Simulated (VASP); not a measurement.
A convergence study with VASP on Dy (space group no. 194 when undisturbed): a few settings are varied, all else stays as given below, so the limit is that of these other settings. One atom is moved off its site, so that forces are finite.

```yaml
crystal:
  lattice:
    - [1.80398, -3.12458, 0.00000]
    - [1.80398, 3.12458, 0.00000]
    - [0.00000, 0.00000, 5.67825]
  atoms:
    - { symbol: Dy, position: [0.33333, 0.66667, 0.25881], spin: 5.0 }
    - { symbol: Dy, position: [0.66667, 0.33333, 0.75000], spin: 5.0 }
```

Computed with PBE GGA, VASP's PBE PAW potentials (set 64) (plane waves; VASP). The last row used: 300 eV cut-off, 18×18×10 Γ-centred mesh, first-order Methfessel-Paxton smearing of 0.010 eV, potentials Dy.

| setting | E (eV/atom) | pressure (GPa) | largest force (eV/Å) | spin moment (μB per two-atom cell) | irreducible k-points |
|---|---|---|---|---|---|
| SIGMA = 0.5 | … | 0.88 | … | 9.687 | 330 |
| SIGMA = 0.3 | -7.8072 | 0.70 | 0.204 | 9.635 | 330 |
| SIGMA = 0.2 | -7.8042 | 0.69 | 0.206 | 9.652 | 330 |
| SIGMA = 0.1 | -7.8031 | 0.61 | 0.207 | 9.650 | 330 |
| SIGMA = 0.05 | -7.8035 | 0.63 | 0.208 | 9.633 | 330 |
| SIGMA = 0.02 | -7.8035 | 0.48 | 0.207 | 9.639 | 330 |
| SIGMA = 0.01 | -7.8035 | 0.61 | 0.205 | 9.645 | 330 |

Problem. Complete the blanks.

Solution. 
- SIGMA = 0.5, E (eV/atom): -7.8177
- SIGMA = 0.5, largest force (eV/Å): 0.197

Left out are SIGMA = 1.0, which had too few bands, rungs that failed or repeat a setting and relaxations that didn't move; long series are thinned to 24 rows.

The structure is a typed Dy crystal (space group no. 194). The cell was not relaxed at this level, it is distorted from the ideal structure. The spin order is the ferromagnetic one that the start imposed; others were not tried in this run. The 4f electrons are treated as valence with plain PBE, without a Hubbard U or spin–orbit coupling, which describes their localized states poorly: the table shows how the results respond to smearing, not reliable properties of Dy. From SIGMA = 0.1 down, the pressure scatters between 0.48 and 0.63 GPa without a trend; this is numerical noise, not an effect of the smearing width.
